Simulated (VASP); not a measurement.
# BaSc (Pm-3m) in VASP: a series of runs, part 2 of 2

VASP 6.6.1.

**3. Single point, LDA**

This run uses another cell than the first one, of 33.41 Å³/atom.

File INCAR:

```
  ALGO = Normal
  EDIFF = 1E-7
  ENCUT = 520
  GGA = CA
  ISIF = 2
  ISMEAR = 0
  LASPH = T
  LCHARG = T
  LELF = T
  LREAL = F
  LVHAR = T
  LWAVE = F
  NBANDS = 18
  NELM = 60
  PREC = Accurate
  SIGMA = 0.1
```

File KPOINTS:

```
k-points
0
Gamma
  10 10 10
```

File POSCAR:

```
BaSc
1.0
    4.0577067173      0.0000000000      0.0000000000
    0.0000000000      4.0577067173      0.0000000000
    0.0000000000      0.0000000000      4.0577067173
Ba Sc
1 1
Direct
    0.0000000000      0.0000000000      0.0000000000
    0.5000000000      0.5000000000      0.5000000000
```

Potentials or basis: VASP PAW LDA potentials, release 64 (Ba_sv, Sc_sv).

Launch:

```sh
cat potpaw_LDA.64/Ba_sv/POTCAR potpaw_LDA.64/Sc_sv/POTCAR > POTCAR
mpirun -np 1 vasp_std > vasp.out
```

OUTCAR:

```text
EDIFF = 1E-7
   ENCUT = 520
   GGA = CA
   ISIF = 2
   ISMEAR = 0
   LASPH = T
   LREAL = F
   NELM = 60
   PREC = Accurate

 ion  position               nearest neighbor table
   1  0.000  0.000  0.000-   2 3.51   2 3.51   2 3.51   2 3.51   2 3.51   2 3.51   2 3.51   2 3.51

   2  0.500  0.500  0.500-   1 3.51   1 3.51   1 3.51   1 3.51   1 3.51   1 3.51   1 3.51   1 3.51

  LATTYP: Found a simple cubic cell.
 ALAT       =     4.0577067173

  Lattice vectors:

 A1 = (   4.0577067173,   0.0000000000,   0.0000000000)
 A2 = (   0.0000000000,   4.0577067173,   0.0000000000)
 A3 = (   0.0000000000,   0.0000000000,   4.0577067173)

Analysis of symmetry for initial positions (statically):
=====================================================================
 Subroutine PRICEL returns:
 Original cell was already a primitive cell.

 Routine SETGRP: Setting up the symmetry group for a
 simple cubic supercell.

 Subroutine GETGRP returns: Found 48 space group operations
 (whereof 48 operations were pure point group operations)
 out of a pool of 48 trial point group operations.

The static configuration has the point symmetry O_h .

Analysis of symmetry for dynamics (positions and initial velocities):
=====================================================================
 Subroutine PRICEL returns:
 Original cell was already a primitive cell.

 Routine SETGRP: Setting up the symmetry group for a
 simple cubic supercell.

 Subroutine GETGRP returns: Found 48 space group operations
 (whereof 48 operations were pure point group operations)
 out of a pool of 48 trial point group operations.

The dynamic configuration has the point symmetry O_h .

 Subroutine INISYM returns: Found 48 space group operations
 (whereof 48 operations are pure point group operations),
 and found     1 'primitive' translations

----------------------------------------------------------------------------------------

                                     Primitive cell

  volume of cell :      66.8101

  direct lattice vectors                    reciprocal lattice vectors
     4.057706717  0.000000000  0.000000000     0.246444622  0.000000000  0.000000000
     0.000000000  4.057706717  0.000000000     0.000000000  0.246444622  0.000000000
     0.000000000  0.000000000  4.057706717     0.000000000  0.000000000  0.246444622

  length of vectors
     4.057706717  4.057706717  4.057706717     0.246444622  0.246444622  0.246444622

  position of ions in fractional coordinates (direct lattice)
     0.000000000  0.000000000  0.000000000
     0.500000000  0.500000000  0.500000000

  ion indices of the primitive-cell ions
   primitive index   ion index
                 1           1
                 2           2

----------------------------------------------------------------------------------------

 KPOINTS: k-points

Automatic generation of k-mesh.
 Grid dimensions read from file:
 generate k-points for:   10   10   10

 Generating k-lattice:

  Cartesian coordinates                     Fractional coordinates (reciprocal lattice)
     0.024644462  0.000000000  0.000000000     0.100000000  0.000000000  0.000000000
     0.000000000  0.024644462  0.000000000     0.000000000  0.100000000  0.000000000
     0.000000000  0.000000000  0.024644462     0.000000000  0.000000000  0.100000000

  Length of vectors
     0.024644462  0.024644462  0.024644462

  Shift w.r.t. Gamma in fractional coordinates (k-lattice)
     0.000000000  0.000000000  0.000000000

 Subroutine IBZKPT returns following result:
 ===========================================

 Found     56 irreducible k-points:

 Following reciprocal coordinates:
            Coordinates               Weight
  0.000000  0.000000  0.000000      1.000000
  0.100000  0.000000  0.000000      6.000000
  0.200000  0.000000  0.000000      6.000000
  0.300000  0.000000  0.000000      6.000000
  0.400000  0.000000  0.000000      6.000000
  0.500000  0.000000  0.000000      3.000000
[... 16 lines left out ...]
  0.200000  0.100000  0.100000     24.000000
  0.300000  0.100000  0.100000     24.000000
 [... further k-points ...]
   k-points           NKPTS =     56   k-points in BZ     NKDIM =     56   number of bands    NBANDS=     18
   number of dos      NEDOS =    301   number of ions     NIONS =      2
   total plane-waves  NPLWV =  27000
   dimension x,y,z NGX =    30 NGY =   30 NGZ =   30
   dimension x,y,z NGXF=    60 NGYF=   60 NGZF=   60
   ions per type =               1   1
   NGX,Y,Z   is equivalent  to a cutoff of  12.29, 12.29, 12.29 a.u.
   NGXF,Y,Z  is equivalent  to a cutoff of  24.58, 24.58, 24.58 a.u.
 SYSTEM =  unknown system
   PREC   = accura    normal or accurate (medium, high low for compatibility)
   ISTART =      0    job   : 0-new  1-cont  2-samecut
   ICHARG =      2    charge: 1-file 2-atom 10-const
   ISPIN  =      1    spin polarized calculation?
   LNONCOLLINEAR =      F non collinear calculations
   LSORBIT =      F    spin-orbit coupling
   LASPH  =      T    aspherical Exc in radial PAW
   ENCUT  =  520.0 eV  38.22 Ry    6.18 a.u.   7.54  7.54  7.54*2*pi/ulx,y,z
   NELM   =     60;   NELMIN=  2; NELMDL= -5     # of ELM steps
   EDIFF  = 0.1E-06   stopping-criterion for ELM
   LREAL  =      F    real-space projection
   EDIFFG = 0.1E-05   stopping-criterion for IOM
   NSW    =      0    number of steps for IOM
   IBRION =     -1    ionic relax: 0-MD 1-quasi-New 2-CG
   NFREE  =      0    steps in history (QN), initial steepest desc. (CG)
   ISIF   =      2    stress and relaxation
   ISYM   =      2    0-nonsym 1-usesym 2-fastsym
   POTIM  = 0.5000    time-step for ionic-motion
   TEBEG  =    0.0;   TEEND  =   0.0 temperature during run
   PSTRESS=    0.0 pullay stress
   NELECT =      21.0000    total number of electrons
   NUPDOWN=      -1.0000    fix difference up-down
   EMIN   =  10.00;   EMAX   =-10.00  energy-range for DOS
   EFERMI =   0.00;   METHOD = LEGACY
   ISMEAR =     0;   SIGMA  =   0.10  broadening in eV -4-tet -1-fermi 0-gaus
   EFERMI_NEDOS =   21; number of points for ismear=-14 and -15
   IALGO  =     38    algorithm
   IMIX   =      4    mixing-type and parameters
     AMIX     =   0.40;   BMIX     =  1.00
     AMIX_MAG =   1.60;   BMIX_MAG =  1.00
  volume/ion in A,a.u.               =      33.41       225.43
  Fermi-wavevector in a.u.,A,eV,Ry     =   1.113099  2.103453 16.857486  1.238990
  Thomas-Fermi vector in A             =   2.249681
   LORBIT       =      0    0 simple, 1 ext, 2 COOP (PROOUT), +10 PAW based schemes
   GGA     = CA    functional components
   LHFCALC =     F    Hartree Fock is set to
   AEXX    =    0.0000 exact exchange contribution
   IVDW    =     0    specifies the selected vdW correction
   LEPSILON=     F    determine dielectric tensor
   LRPA    =     F    only Hartree local field effects (RPA)
 non-spin polarized calculation
 Gauss-broadening in eV      SIGMA  =   0.10
  energy-cutoff  :      520.00
  volume of cell :       66.81
 maximum number of plane-waves:      1856
   NGX = 15   NGY = 15   NGZ = 15

 number of electron      20.9999999 magnetization

 Free energy of the ion-electron system (eV)
  ---------------------------------------------------
  ext. energy  EPLUGINS =         0.00000000
  ---------------------------------------------------
  free energy    TOTEN  =        -8.10333944 eV

  energy without entropy =       -8.08481088  energy(sigma->0) =       -8.09407516

 E-fermi :   3.0204     XC(G=0):  -9.4705

 val. band max:        3.0124212175   @ k =   0.4000   0.3000   0.2000
 cond. band min:       3.0363003514   @ k =   0.3000   0.2000   0.0000
 fundamental gap:      0.0238791339
 Fermi energy:         3.0204454536

 k-point     1 :       0.0000    0.0000    0.0000
  band No.  band energies     occupation
      1     -46.4860      2.00000
      2     -25.4454      2.00000
      3     -25.4454      2.00000
      4     -25.4454      2.00000
      5     -24.5065      2.00000
      6      -9.5540      2.00000
[... 10 lines left out ...]
     17       9.1563      0.00000
     18       9.1603      0.00000

 k-point     2 :       0.1000    0.0000    0.0000
  band No.  band energies     occupation
      1     -46.4859      2.00000
      2     -25.4502      2.00000
      3     -25.4452      2.00000
      4     -25.4452      2.00000
      5     -24.4987      2.00000
      6      -9.6315      2.00000
[... 10 lines left out ...]
     17       8.0500      0.00000
     18       8.0500      0.00000
[... 442 lines left out ...]
 k-point    24 :       0.3000    0.1000    0.1000
  band No.  band energies     occupation
      1     -46.4851      2.00000
      2     -25.4744      2.00000
      3     -25.4467      2.00000
      4     -25.4458      2.00000
      5     -24.4459      2.00000
      6     -10.0283      2.00000
[... 10 lines left out ...]
     17       6.2377      0.00000
     18       6.4794      0.00000

 [... further k-points ...]
[... 5 lines left out ...]
  --------------------------------------------------------------------------------------
  -------------------------------------------------------------------------------------
  Total        0.1499775      0.1499775      0.1499775      0.0000000     -0.0000000      0.0000000
  in kB        3.5966226      3.5966226      3.5966226      0.0000000     -0.0000000      0.0000000
  external PRESSURE =       3.5966226 kB  Pullay stress =       0.0000000 kB

 VOLUME and BASIS-vectors are now :
 -----------------------------------------------------------------------------
  energy-cutoff  :      520.00
  volume of cell :       66.81
      direct lattice vectors                 reciprocal lattice vectors
     4.057706717  0.000000000  0.000000000     0.246444622  0.000000000  0.000000000
     0.000000000  4.057706717  0.000000000     0.000000000  0.246444622  0.000000000
     0.000000000  0.000000000  4.057706717     0.000000000  0.000000000  0.246444622

 POSITION                                       TOTAL-FORCE (eV/Angst)
 -----------------------------------------------------------------------------------
      0.00000      0.00000      0.00000         0.000000      0.000000      0.000000
      2.02885      2.02885      2.02885         0.000000      0.000000      0.000000
 -----------------------------------------------------------------------------------
    total drift:                                0.000000      0.000000      0.000000

  FREE ENERGIE OF THE ION-ELECTRON SYSTEM (eV)
  ---------------------------------------------------
  free  energy   TOTEN  =        -8.1033394407 eV

  energy  without entropy=       -8.0848108809  energy(sigma->0) =       -8.09407516
```

Run time: 27 s. Hardware: 1 thread of Intel Xeon 6975P-C (Granite Rapids), shared host; peak memory 0.2 GiB.

Results:

| Property | Result |
| --- | --- |
| Free energy | -8.1033 eV |
| Pressure | 0.4 GPa |
| Band gap on the k mesh | zero (an odd number of electrons rules out a gap without spin polarisation) |

Caveat: spin-orbit coupling is left out, which moves the levels of the heavy elements.
